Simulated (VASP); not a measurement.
# Li2YHg (P-3m1) in VASP: relaxation of cell and atoms with PBE

Aim: the relaxation of cell and atoms of Li2YHg with PBE.

Everything below comes from runs of VASP 6.6.1. Logs are shortened: lines on timing, memory, paths and dates and some standing lists are left out, and cuts for length are marked.

## Step 1: The cell of the first run

Symmetry: P-3m1, No. 164, trigonal system. Conventional cell: a = 3.375 Å, b = 3.375 Å, c = 9.808 Å, α = 90.00°, β = 90.00°, γ = 120.00°. Within 3.8 Å of Li (site symmetry 3m) lie 3 Hg at 2.89 Å and 6 Li at 3.38 Å and 3 Y at 3.39 Å. Within 4.4 Å of Y (site symmetry -3m) lie 6 Y at 3.38 Å and 6 Li at 3.39 Å. Within 3.8 Å of Hg (site symmetry -3m) lie 6 Li at 2.89 Å and 6 Hg at 3.38 Å.

The cell was generated, and may not be a known phase.

## Step 2: Relaxation of cell and atoms, PBE

Input file INCAR:

```
SYSTEM = Li2YHg
PREC = Accurate ; ENCUT = 600
EDIFF = 1E-7 ; ISMEAR = 0
SIGMA = 0.1 ; LREAL = .FALSE.
LASPH = .TRUE. ; NELM = 100
ALGO = Normal ; ISIF = 3
LWAVE = .FALSE. ; LCHARG = .FALSE.
GGA = PE ; IBRION = 2
NSW = 100 ; EDIFFG = -0.01
```

Input file KPOINTS:

```
regular mesh
0
G
  18 18 6
  0 0 0
```

Input file POSCAR:

```
Li2YHg
1.0
    3.3752743225     -0.0000000028      0.0000000000
   -1.6876371588      2.9230733095      0.0000000000
    0.0000000000      0.0000000000      9.8081198324
Li Y Hg
2 1 1
Direct
    0.3333333333      0.6666666667      0.2172484109
    0.6666666667      0.3333333333      0.7827515891
    0.0000000000      0.0000000000      0.5000000000
    0.0000000000      0.0000000000      0.0000000000
```

Potentials or basis: VASP PAW PBE potentials, release 64 (Li_sv, Y_sv, Hg).

Run with:

```console
> cat potpaw_PBE.64/Li_sv/POTCAR potpaw_PBE.64/Y_sv/POTCAR potpaw_PBE.64/Hg/POTCAR > POTCAR
> mpirun -np 1 vasp_std > vasp.out
```

OUTCAR:

```text
SYSTEM = Li2YHg
   PREC = Accurate
   ENCUT = 600
   EDIFF = 1E-7
   ISMEAR = 0
   LREAL = .FALSE.
   LASPH = .TRUE.
   NELM = 100
   ISIF = 3
   GGA = PE
   IBRION = 2
   NSW = 100
   EDIFFG = -0.01

 ion  position               nearest neighbor table
   1  0.333  0.667  0.217-   4 2.89   4 2.89   4 2.89   3 3.39   3 3.39   3 3.39
   2  0.667  0.333  0.783-   4 2.89   4 2.89   4 2.89   3 3.39   3 3.39   3 3.39
   3  0.000  0.000  0.500-   1 3.39   2 3.39   2 3.39   1 3.39   2 3.39   1 3.39
   4  0.000  0.000  0.000-   1 2.89   2 2.89   2 2.89   1 2.89   2 2.89   1 2.89

  LATTYP: Found a hexagonal cell.
 ALAT       =     3.3752743225
 C/A-ratio  =     2.9058733884

  Lattice vectors:

 A1 = (   3.3752743225,  -0.0000000028,   0.0000000000)
 A2 = (  -1.6876371588,   2.9230733095,   0.0000000000)
 A3 = (   0.0000000000,   0.0000000000,   9.8081198324)

Analysis of symmetry for initial positions (statically):
=====================================================================
 Subroutine PRICEL returns:
 Original cell was already a primitive cell.

 Routine SETGRP: Setting up the symmetry group for a
 hexagonal supercell.

 Subroutine GETGRP returns: Found 12 space group operations
 (whereof 12 operations were pure point group operations)
 out of a pool of 24 trial point group operations.

The static configuration has the point symmetry D_3d.

Analysis of symmetry for dynamics (positions and initial velocities):
=====================================================================
 Subroutine PRICEL returns:
 Original cell was already a primitive cell.

 Routine SETGRP: Setting up the symmetry group for a
 hexagonal supercell.

 Subroutine GETGRP returns: Found 12 space group operations
 (whereof 12 operations were pure point group operations)
 out of a pool of 24 trial point group operations.

The dynamic configuration has the point symmetry D_3d.

 Subroutine INISYM returns: Found 12 space group operations
 (whereof 12 operations are pure point group operations),
 and found     1 'primitive' translations

----------------------------------------------------------------------------------------

                                     Primitive cell

  volume of cell :      96.7686

  direct lattice vectors                    reciprocal lattice vectors
     3.375274323 -0.000000003  0.000000000     0.296272215  0.171052843  0.000000000
    -1.687637159  2.923073309  0.000000000     0.000000000  0.342105686  0.000000000
     0.000000000  0.000000000  9.808119832     0.000000000  0.000000000  0.101956340

  length of vectors
     3.375274323  3.375274323  9.808119832     0.342105686  0.342105686  0.101956340

  position of ions in fractional coordinates (direct lattice)
     0.333333333  0.666666667  0.217248411
     0.666666667  0.333333333  0.782751589
     0.000000000  0.000000000  0.500000000
     0.000000000  0.000000000  0.000000000

  ion indices of the primitive-cell ions
   primitive index   ion index
                 1           1
                 2           2
                 3           3
                 4           4

----------------------------------------------------------------------------------------

 KPOINTS: regular mesh

Automatic generation of k-mesh.
 Grid dimensions read from file:
 generate k-points for:   18   18    6

 Generating k-lattice:

  Cartesian coordinates                     Fractional coordinates (reciprocal lattice)
     0.016459568  0.009502936  0.000000000     0.055555556  0.000000000  0.000000000
     0.000000000  0.019005871  0.000000000     0.000000000  0.055555556  0.000000000
     0.000000000  0.000000000  0.016992723     0.000000000  0.000000000  0.166666667

  Length of vectors
     0.019005871  0.019005871  0.016992723

  Shift w.r.t. Gamma in fractional coordinates (k-lattice)
     0.000000000  0.000000000  0.000000000

 Subroutine IBZKPT returns following result:
 ===========================================

 Found    202 irreducible k-points:

 Following reciprocal coordinates:
            Coordinates               Weight
  0.000000  0.000000  0.000000      1.000000
  0.055556  0.000000  0.000000      6.000000
  0.111111  0.000000  0.000000      6.000000
  0.166667 -0.000000  0.000000      6.000000
  0.222222  0.000000  0.000000      6.000000
  0.277778 -0.000000  0.000000      6.000000
[... 16 lines left out ...]
  0.333333  0.111111  0.000000     12.000000
  0.388889  0.111111  0.000000     12.000000
 [... further k-points ...]
   k-points           NKPTS =    202   k-points in BZ     NKDIM =    202   number of bands    NBANDS=     18
   number of dos      NEDOS =    301   number of ions     NIONS =      4
   total plane-waves  NPLWV =  62720
   dimension x,y,z NGX =    28 NGY =   28 NGZ =   80
   dimension x,y,z NGXF=    56 NGYF=   56 NGZF=  160
   ions per type =               2   1   1
   NGX,Y,Z   is equivalent  to a cutoff of  13.79, 13.79, 13.56 a.u.
   NGXF,Y,Z  is equivalent  to a cutoff of  27.58, 27.58, 27.12 a.u.
 SYSTEM =  Li2YHg
   PREC   = accura    normal or accurate (medium, high low for compatibility)
   ISTART =      0    job   : 0-new  1-cont  2-samecut
   ICHARG =      2    charge: 1-file 2-atom 10-const
   ISPIN  =      1    spin polarized calculation?
   LNONCOLLINEAR =      F non collinear calculations
   LSORBIT =      F    spin-orbit coupling
   LASPH  =      T    aspherical Exc in radial PAW
   ENCUT  =  600.0 eV  44.10 Ry    6.64 a.u.   6.74  6.74 19.59*2*pi/ulx,y,z
   NELM   =    100;   NELMIN=  2; NELMDL= -5     # of ELM steps
   EDIFF  = 0.1E-06   stopping-criterion for ELM
   LREAL  =      F    real-space projection
   EDIFFG = -.1E-01   stopping-criterion for IOM
   NSW    =    100    number of steps for IOM
   IBRION =      2    ionic relax: 0-MD 1-quasi-New 2-CG
   NFREE  =      1    steps in history (QN), initial steepest desc. (CG)
   ISIF   =      3    stress and relaxation
   ISYM   =      2    0-nonsym 1-usesym 2-fastsym
   POTIM  = 0.5000    time-step for ionic-motion
   TEBEG  =    0.0;   TEEND  =   0.0 temperature during run
   PSTRESS=    0.0 pullay stress
   NELECT =      29.0000    total number of electrons
   NUPDOWN=      -1.0000    fix difference up-down
   EMIN   =  10.00;   EMAX   =-10.00  energy-range for DOS
   EFERMI =   0.00;   METHOD = LEGACY
   ISMEAR =     0;   SIGMA  =   0.10  broadening in eV -4-tet -1-fermi 0-gaus
   EFERMI_NEDOS =   21; number of points for ismear=-14 and -15
   IALGO  =     38    algorithm
   IMIX   =      4    mixing-type and parameters
     AMIX     =   0.40;   BMIX     =  1.00
     AMIX_MAG =   1.60;   BMIX_MAG =  1.00
  volume/ion in A,a.u.               =      24.19       163.26
  Fermi-wavevector in a.u.,A,eV,Ry     =   1.095543  2.070276 16.329901  1.200214
  Thomas-Fermi vector in A             =   2.231868
   LORBIT       =      0    0 simple, 1 ext, 2 COOP (PROOUT), +10 PAW based schemes
   GGA     = PE    functional components
   LHFCALC =     F    Hartree Fock is set to
   AEXX    =    0.0000 exact exchange contribution
   IVDW    =     0    specifies the selected vdW correction
   LEPSILON=     F    determine dielectric tensor
   LRPA    =     F    only Hartree local field effects (RPA)
 conjugate gradient relaxation of ions
 non-spin polarized calculation
 Gauss-broadening in eV      SIGMA  =   0.10
  energy-cutoff  :      600.00
  volume of cell :       96.77
 maximum number of plane-waves:      3256
   NGX = 13   NGY = 13   NGZ = 39

 number of electron      29.0000002 magnetization

 Free energy of the ion-electron system (eV)
  ---------------------------------------------------
  ext. energy  EPLUGINS =         0.00000000
  ---------------------------------------------------
  free energy    TOTEN  =       -10.58118397 eV

  energy without entropy =      -10.56611703  energy(sigma->0) =      -10.57365050

 E-fermi :   2.0121     XC(G=0):  -8.7656

 val. band max:        2.0057477720   @ k =   0.3889   0.0556   0.0000
 cond. band min:       2.0133551539   @ k =   0.3333   0.2778   0.0000
 fundamental gap:      0.0076073820
 Fermi energy:         2.0121348501

 k-point     1 :       0.0000    0.0000    0.0000
  band No.  band energies     occupation
      1     -44.4668      2.00000
      2     -44.4666      2.00000
      3     -40.7603      2.00000
      4     -20.7542      2.00000
      5     -20.3783      2.00000
      6     -20.3783      2.00000
[... 10 lines left out ...]
     17       4.0407      0.00000
     18       4.0407      0.00000

 k-point     2 :       0.0556    0.0000    0.0000
  band No.  band energies     occupation
      1     -44.4666      2.00000
      2     -44.4665      2.00000
      3     -40.7576      2.00000
      4     -20.7507      2.00000
      5     -20.4020      2.00000
      6     -20.3836      2.00000
[... 10 lines left out ...]
     17       3.9329      0.00000
     18       4.1174      0.00000

 k-point     3 :       0.1111    0.0000    0.0000
  band No.  band energies     occupation
      1     -44.4663      2.00000
      2     -44.4661      2.00000
      3     -40.7499      2.00000
      4     -20.7406      2.00000
      5     -20.4698      2.00000
      6     -20.3987      2.00000
[... 10 lines left out ...]
     17       3.6577      0.00000
     18       4.3451      0.00000

 k-point     4 :       0.1667   -0.0000    0.0000
  band No.  band energies     occupation
      1     -44.4658      2.00000
      2     -44.4656      2.00000
      3     -40.7380      2.00000
      4     -20.7251      2.00000
      5     -20.5721      2.00000
      6     -20.4217      2.00000
[... 375 lines left out ...]
      4     -20.9374      2.00000
      5     -20.6610      2.00000
      6     -20.5522      2.00000
[... 10 lines left out ...]
     17       3.3969      0.00000
     18       4.2500      0.00000

 k-point    23 :       0.3333    0.1111    0.0000
  band No.  band energies     occupation
      1     -44.4632      2.00000
      2     -44.4632      2.00000
      3     -40.6778      2.00000
      4     -21.0189      2.00000
      5     -20.6462      2.00000
      6     -20.5812      2.00000
[... 10 lines left out ...]
     17       2.9601      0.00000
     18       3.8256      0.00000

 k-point    24 :       0.3889    0.1111    0.0000
  band No.  band energies     occupation
      1     -44.4629      2.00000
      2     -44.4629      2.00000
      3     -40.6704      2.00000
      4     -21.0715      2.00000
      5     -20.6364      2.00000
      6     -20.6001      2.00000
[... 10 lines left out ...]
     17       2.9308      0.00000
     18       3.7349      0.00000

 [... further k-points ...]

------------------------ aborting loop because EDIFF is reached ----------------------------------------

  FORCE on cell =-STRESS in cart. coord.  units (eV):
  Direction    XX          YY          ZZ          XY          YZ          ZX
  --------------------------------------------------------------------------------------
  -------------------------------------------------------------------------------------
  Total       -0.0273392     -0.0273392     -0.0392346     -0.0000000     -0.0000000      0.0000000
  in kB       -0.4526488     -0.4526488     -0.6495985     -0.0000000     -0.0000000      0.0000000
  external PRESSURE =      -0.5182987 kB  Pullay stress =       0.0000000 kB

 VOLUME and BASIS-vectors are now :
 -----------------------------------------------------------------------------
  energy-cutoff  :      600.00
  volume of cell :       96.77
      direct lattice vectors                 reciprocal lattice vectors
     3.375274323 -0.000000003  0.000000000     0.296272215  0.171052843  0.000000000
    -1.687637159  2.923073309  0.000000000     0.000000000  0.342105686  0.000000000
     0.000000000  0.000000000  9.808119832     0.000000000  0.000000000  0.101956340

 POSITION                                       TOTAL-FORCE (eV/Angst)
 -----------------------------------------------------------------------------------
      0.00000      1.94872      2.13080         0.000000     -0.000000     -0.000124
      1.68764      0.97436      7.67732        -0.000000      0.000000      0.000124
      0.00000      0.00000      4.90406         0.000000     -0.000000      0.000000
      0.00000      0.00000      0.00000         0.000000     -0.000000      0.000000
 -----------------------------------------------------------------------------------
    total drift:                               -0.000000      0.000000      0.000000

  FREE ENERGIE OF THE ION-ELECTRON SYSTEM (eV)
  ---------------------------------------------------
  free  energy   TOTEN  =       -10.5811839671 eV

  energy  without entropy=      -10.5661170331  energy(sigma->0) =      -10.57365050

 reached required accuracy - stopping structural energy minimisation
```

Run time: 3.5 min. Hardware: 1 thread of Intel Xeon 6975P-C (Granite Rapids), shared host; peak memory 0.66 GiB.

What came out:

| Quantity | Value |
| --- | --- |
| Free energy | -10.5812 eV |
| Pressure after relaxing | -0.1 GPa |
| Band gap on the k mesh | zero (an odd number of electrons rules out a gap without spin polarisation) |

Final structure:
```
Li Y Hg
1.0
     3.37527    0.00000    0.00000
    -1.68764    2.92307    0.00000
     0.00000    0.00000    9.80812
Li Y Hg
2 1 1
Cartesian
  0.0000 1.9487 2.1308
  1.6876 0.9744 7.6773
  0.0000 0.0000 4.9041
  0.0000 0.0000 0.0000
```

Caveat: the cutoff is under 1.25 times the usual one of these potentials, so pressure, stress and relaxed cells hold a basis-set (Pulay) error; spin-orbit coupling is left out, which moves the levels of the heavy elements.
